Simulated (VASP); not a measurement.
# Si13P2Pt3Au2 in VASP: further runs, part 3 of 4

VASP 6.6.1. Earlier steps stand in the parts before.

## Step 4: Single point, PBE

INCAR reads:

```
PREC = Accurate
ENCUT = 520
EDIFF = 1E-7
ISMEAR = -1
SIGMA = 0.05
LREAL = Auto
LASPH = T
NELM = 80
ALGO = Normal
ISIF = 2
LWAVE = F
LCHARG = T
GGA = PE
LELF = T
LVHAR = T
NBANDS = 73
ISYM = 0
```

KPOINTS reads:

```
Automatic mesh
0
Gamma
  1 1 1
  0.25 0.25 0.25
```

POSCAR reads:

```
Si13P2Pt3Au2
1.0
    6.4794480000     -0.0023350000     -0.0331270000
   -0.0023350000      6.7843160000      0.1466780000
   -0.0331270000      0.1466780000      7.1568870000
Si Pt P Au
13 3 2 2
Direct
    0.6044942875      0.4051284969      0.9209203170
    0.9016764249      0.5470059553      0.0503290181
    0.6424725181      0.9370389075      0.2620305720
    0.1655033724      0.8790479959      0.5864074182
    0.1327800498      0.3743061845      0.7166487500
    0.1395800015      0.9793573761      0.2586277645
    0.2752209296      0.5158834708      0.0755611327
    0.4054545477      0.6308375393      0.7515818685
    0.5030483716      0.2954001917      0.4113866509
    0.8418339809      0.0966739421      0.5031777774
    0.2316409192      0.8870339351      0.9084754594
    0.7522224753      0.5593397240      0.3507819869
    0.8610477237      0.1838917718      0.8056740383
    0.4105751500      0.1389168648      0.7140388098
    0.4072070271      0.1712734314      0.1184482168
    0.8914969658      0.8870369691      0.0169046698
    0.6862783499      0.8712786110      0.7516058223
    0.9074324224      0.6434347914      0.6265213892
    0.3736390593      0.6788020383      0.3718070742
    0.0785687691      0.3470960573      0.3532099071
```

Potentials or basis: VASP PAW PBE potentials, release 64 (Si, Pt, P, Au).

The run is started by

```sh
cat potpaw_PBE.64/Si/POTCAR potpaw_PBE.64/Pt/POTCAR potpaw_PBE.64/P/POTCAR potpaw_PBE.64/Au/POTCAR > POTCAR
mpirun -np 1 vasp_std > vasp.out
```

OUTCAR:

```text
PREC = Accurate
   ENCUT = 520
   EDIFF = 1E-7
   ISMEAR = -1
   LREAL = Auto
   LASPH = T
   NELM = 80
   ISIF = 2
   GGA = PE
   ISYM = 0

 ion  position               nearest neighbor table
   1  0.604  0.405  0.921-   8 2.30   2 2.35  13 2.42  15 2.45   7 2.54  14 2.69
   2  0.902  0.547  0.050-  16 2.31   1 2.35  12 2.37   7 2.43  20 2.75  13 3.09   5 3.10
   3  0.642  0.937  0.262-  15 2.40  16 2.43  10 2.44  19 2.57  12 2.71   9 2.85
   4  0.166  0.879  0.586-  18 2.32  11 2.34   6 2.42  19 2.50   8 2.54  14 2.56  10 2.62
   5  0.133  0.374  0.717-  13 2.26  18 2.40  14 2.41   8 2.50  20 2.64   7 2.92  10 3.10   2 3.10

   6  0.140  0.979  0.259-  15 2.37   4 2.42  16 2.45  19 2.64  20 2.64  11 2.68  10 2.76
   7  0.275  0.516  0.076-   2 2.43  15 2.50  19 2.51   1 2.54   8 2.57  20 2.60  11 2.76   5 2.92
                             9 3.14
   8  0.405  0.631  0.752-   1 2.30  11 2.40  17 2.44   5 2.50   4 2.54   7 2.57  19 2.73
   9  0.503  0.295  0.411-  15 2.37  12 2.44  14 2.45  10 2.64  19 2.74  20 2.80   3 2.85   7 3.14

  10  0.842  0.097  0.503-  13 2.27   3 2.44  20 2.50  17 2.51   4 2.62   9 2.64   6 2.76   5 3.10
                            14 3.21
  11  0.232  0.887  0.908-   4 2.34  16 2.34   8 2.40  14 2.46   6 2.68  15 2.74   7 2.76
  12  0.752  0.559  0.351-  18 2.30   2 2.37   9 2.44  20 2.56  19 2.59   3 2.71
  13  0.861  0.184  0.806-   5 2.26  10 2.27   1 2.42  17 2.45  16 2.47  14 3.00   2 3.09
  14  0.411  0.139  0.714-   5 2.41   9 2.45  11 2.46  17 2.55   4 2.56   1 2.69  15 2.91  13 3.00
                            10 3.21
  15  0.407  0.171  0.118-   9 2.37   6 2.37   3 2.40   1 2.45   7 2.50  11 2.74  14 2.91  20 3.00

  16  0.891  0.887  0.017-   2 2.31  17 2.31  11 2.34   3 2.43   6 2.45  13 2.47
  17  0.686  0.871  0.752-  16 2.31  18 2.32   8 2.44  13 2.45  10 2.51  14 2.55
  18  0.907  0.643  0.627-  12 2.30  17 2.32   4 2.32   5 2.40  20 3.08
  19  0.374  0.679  0.372-   4 2.50   7 2.51   3 2.57  12 2.59   6 2.64   8 2.73   9 2.74  20 2.96

  20  0.079  0.347  0.353-  10 2.50  12 2.56   7 2.60   5 2.64   6 2.64   2 2.75   9 2.80  19 2.96
                            15 3.00  18 3.08

IMPORTANT INFORMATION: All symmetrisations will be switched off!
NOSYMM: (Re-)initialisation of all symmetry stuff for point group C_1.

----------------------------------------------------------------------------------------

                                     Primitive cell

  volume of cell :     314.4600

  direct lattice vectors                    reciprocal lattice vectors
     6.479448000 -0.002335000 -0.033127000     0.154337797  0.000037691  0.000713609
    -0.002335000  6.784316000  0.146678000     0.000037691  0.147464145 -0.003022054
    -0.033127000  0.146678000  7.156887000     0.000713609 -0.003022054  0.139790793

  length of vectors
     6.479533103  6.785901817  7.158466551     0.154339451  0.147495113  0.139825276

  position of ions in fractional coordinates (direct lattice)
     0.604494288  0.405128497  0.920920317
     0.901676425  0.547005955  0.050329018
     0.642472518  0.937038908  0.262030572
     0.165503372  0.879047996  0.586407418
     0.132780050  0.374306184  0.716648750
     0.139580002  0.979357376  0.258627764
[... 12 lines left out ...]
     0.373639059  0.678802038  0.371807074
     0.078568769  0.347096057  0.353209907

  ion indices of the primitive-cell ions
   primitive index   ion index
                 1           1
                 2           2
                 3           3
                 4           4
                 5           5
                 6           6
[... 12 lines left out ...]
                19          19
                20          20

----------------------------------------------------------------------------------------

 KPOINTS: Automatic mesh

Automatic generation of k-mesh.
 Grid dimensions read from file:
 generate k-points for:    1    1    1

 Generating k-lattice:

  Cartesian coordinates                     Fractional coordinates (reciprocal lattice)
     0.154337797  0.000037691  0.000713609     1.000000000  0.000000000 -0.000000000
     0.000037691  0.147464145 -0.003022054     0.000000000  1.000000000  0.000000000
     0.000713609 -0.003022054  0.139790793     0.000000000  0.000000000  1.000000000

  Length of vectors
     0.154339451  0.147495113  0.139825276

  Shift w.r.t. Gamma in fractional coordinates (k-lattice)
     0.250000000  0.250000000  0.250000000

 Subroutine IBZKPT returns following result:
 ===========================================

 Found      1 irreducible k-points:

 Following reciprocal coordinates:
            Coordinates               Weight
  0.250000  0.250000  0.250000      2.000000
   k-points           NKPTS =      1   k-points in BZ     NKDIM =      1   number of bands    NBANDS=     73
   number of dos      NEDOS =    301   number of ions     NIONS =     20
   total plane-waves  NPLWV = 129600
   dimension x,y,z NGX =    48 NGY =   50 NGZ =   54
   dimension x,y,z NGXF=    96 NGYF=  100 NGZF=  108
   ions per type =              13   3   2   2
   NGX,Y,Z   is equivalent  to a cutoff of  12.32, 12.25, 12.54 a.u.
   NGXF,Y,Z  is equivalent  to a cutoff of  24.63, 24.50, 25.08 a.u.
 SYSTEM =  unknown system
   PREC   = accura    normal or accurate (medium, high low for compatibility)
   ISTART =      0    job   : 0-new  1-cont  2-samecut
   ICHARG =      2    charge: 1-file 2-atom 10-const
   ISPIN  =      1    spin polarized calculation?
   LNONCOLLINEAR =      F non collinear calculations
   LSORBIT =      F    spin-orbit coupling
   LASPH  =      T    aspherical Exc in radial PAW
   ENCUT  =  520.0 eV  38.22 Ry    6.18 a.u.  12.05 12.62 13.31*2*pi/ulx,y,z
   NELM   =     80;   NELMIN=  2; NELMDL= -5     # of ELM steps
   EDIFF  = 0.1E-06   stopping-criterion for ELM
   LREAL  =      T    real-space projection
   EDIFFG = 0.1E-05   stopping-criterion for IOM
   NSW    =      0    number of steps for IOM
   IBRION =     -1    ionic relax: 0-MD 1-quasi-New 2-CG
   NFREE  =      0    steps in history (QN), initial steepest desc. (CG)
   ISIF   =      2    stress and relaxation
   ISYM   =      0    0-nonsym 1-usesym 2-fastsym
   POTIM  = 0.5000    time-step for ionic-motion
   TEBEG  =    0.0;   TEEND  =   0.0 temperature during run
   PSTRESS=    0.0 pullay stress
   NELECT =     114.0000    total number of electrons
   NUPDOWN=      -1.0000    fix difference up-down
   EMIN   =  10.00;   EMAX   =-10.00  energy-range for DOS
   EFERMI =   0.00;   METHOD = LEGACY
   ISMEAR =    -1;   SIGMA  =   0.05  broadening in eV -4-tet -1-fermi 0-gaus
   EFERMI_NEDOS =   21; number of points for ismear=-14 and -15
   IALGO  =     38    algorithm
   IMIX   =      4    mixing-type and parameters
     AMIX     =   0.40;   BMIX     =  1.00
     AMIX_MAG =   1.60;   BMIX_MAG =  1.00
  volume/ion in A,a.u.               =      15.72       106.10
  Fermi-wavevector in a.u.,A,eV,Ry     =   1.167315  2.205905 18.539620  1.362624
  Thomas-Fermi vector in A             =   2.303816
   LORBIT       =      0    0 simple, 1 ext, 2 COOP (PROOUT), +10 PAW based schemes
   GGA     = PE    functional components
   LHFCALC =     F    Hartree Fock is set to
   AEXX    =    0.0000 exact exchange contribution
   IVDW    =     0    specifies the selected vdW correction
   LEPSILON=     F    determine dielectric tensor
   LRPA    =     F    only Hartree local field effects (RPA)
 non-spin polarized calculation
  energy-cutoff  :      520.00
  volume of cell :      314.46
 maximum number of plane-waves:      8462
 NGX is ok and might be reduce to    48
   NGX = 25   NGY = 25   NGZ = 27

 number of electron     114.0000001 magnetization

 Free energy of the ion-electron system (eV)
  ---------------------------------------------------
  ext. energy  EPLUGINS =         0.00000000
  ---------------------------------------------------
  free energy    TOTEN  =      -106.65191147 eV

  energy without entropy =     -106.63801352  energy(sigma->0) =     -106.64496249

 E-fermi :   9.3234     XC(G=0): -11.2742

 val. band max:        9.1068316239   @ k =   0.2500   0.2500   0.2500
 cond. band min:       9.5398117275   @ k =   0.2500   0.2500   0.2500
 fundamental gap:      0.4329801036
 Fermi energy:         9.3233510853

 k-point     1 :       0.2500    0.2500    0.2500
  band No.  band energies     occupation
      1      -4.4538      2.00000
      2      -2.7193      2.00000
      3      -2.6171      2.00000
      4      -2.0007      2.00000
      5      -1.1283      2.00000
      6      -0.7533      2.00000
[... 61 lines left out ...]
     68      12.3222      0.00000
     69      12.4672      0.00000
 [bands above 69 left out]

------------------------ aborting loop because EDIFF is reached ----------------------------------------

  FORCE on cell =-STRESS in cart. coord.  units (eV):
  Direction    XX          YY          ZZ          XY          YZ          ZX
  --------------------------------------------------------------------------------------
  -------------------------------------------------------------------------------------
  Total       18.4458717     22.2009979     12.3286366     -1.7094089      2.2818246     -1.6641843
  in kB       93.9819195    113.1143290     62.8145394     -8.7094571     11.6259216     -8.4790374
  external PRESSURE =      89.9702626 kB  Pullay stress =       0.0000000 kB

 VOLUME and BASIS-vectors are now :
 -----------------------------------------------------------------------------
  energy-cutoff  :      520.00
  volume of cell :      314.46
      direct lattice vectors                 reciprocal lattice vectors
     6.479448000 -0.002335000 -0.033127000     0.154337797  0.000037691  0.000713609
    -0.002335000  6.784316000  0.146678000     0.000037691  0.147464145 -0.003022054
    -0.033127000  0.146678000  7.156887000     0.000713609 -0.003022054  0.139790793

 POSITION                                       TOTAL-FORCE (eV/Angst)
 -----------------------------------------------------------------------------------
      3.88534      2.88219      6.63032         0.164540     -0.899135     -0.169865
      5.83942      3.71634      0.41056         0.542843     -0.733791      0.011487
      4.15200      6.39410      1.99148         0.376179     -0.566477     -0.410591
      1.05089      6.04937      4.32031        -0.076903      0.294502     -0.454851
      0.83573      2.64422      5.17948         0.762340      0.880212      0.014649
      0.89355      6.68188      1.99000        -0.583802      0.109405      0.005003
[... 12 lines left out ...]
      2.40707      4.65887      2.74817         0.249147     -0.136729      0.129348
      0.49657      2.40643      2.57619         0.488116      0.028649     -0.257957
 -----------------------------------------------------------------------------------
    total drift:                               -0.002588      0.006405     -0.002142

  FREE ENERGIE OF THE ION-ELECTRON SYSTEM (eV)
  ---------------------------------------------------
  free  energy   TOTEN  =      -106.6519114667 eV

  energy  without entropy=     -106.6380135227  energy(sigma->0) =     -106.64496249
```

Run time: 40 s. Hardware: 1 thread of Intel Xeon 6975P-C (Granite Rapids), shared host; peak memory 0.33 GiB.

What came out:

| Item | Value |
| --- | --- |
| Free energy | -106.6519 eV |
| Pressure | 9.0 GPa |
| Largest force | 1.853 eV/Å |

Forces on the atoms (eV/Å):
```
Si   0.165 -0.899 -0.170
Si   0.543 -0.734  0.011
Si   0.376 -0.566 -0.411
Si  -0.077  0.295 -0.455
Si   0.762  0.880  0.015
Si  -0.584  0.109  0.005
Si  -0.436  0.209 -0.476
Si  -0.106 -0.183 -0.365
Si   0.461  0.230  0.290
Si  -0.222 -0.047 -0.951
Si   0.228  0.319  0.489
Si  -0.468  0.446  0.624
Si  -0.396 -0.267  1.225
Pt   0.583 -0.134 -0.199
Pt   0.090  0.024  0.070
Pt   0.088  1.311  1.306
P   -1.051 -0.826 -0.734
P   -0.692 -0.060 -0.147
Au   0.249 -0.137  0.129
Au   0.488  0.029 -0.258
```

Levels at points of the mesh, in eV from the Fermi level:
| k point | band 53 | band 54 | band 55 | band 56 | band 57 | band 58 | band 59 | band 60 | band 61 | band 62 |
| --- | --- | --- | --- | --- | --- | --- | --- | --- | --- | --- |
| (0.25, 0.25, 0.25) | -1.36 | -1.02 | -0.92 | -0.55 | -0.22 | 0.22 | 0.65 | 0.96 | 1.45 | 1.69 |

Caveat: the k points lie up to 0.97 Å⁻¹ apart; the atoms stand as in a frame of molecular dynamics; spin-orbit coupling is left out, which moves the levels of the heavy elements.

(Part 3 of 4 ends here.)
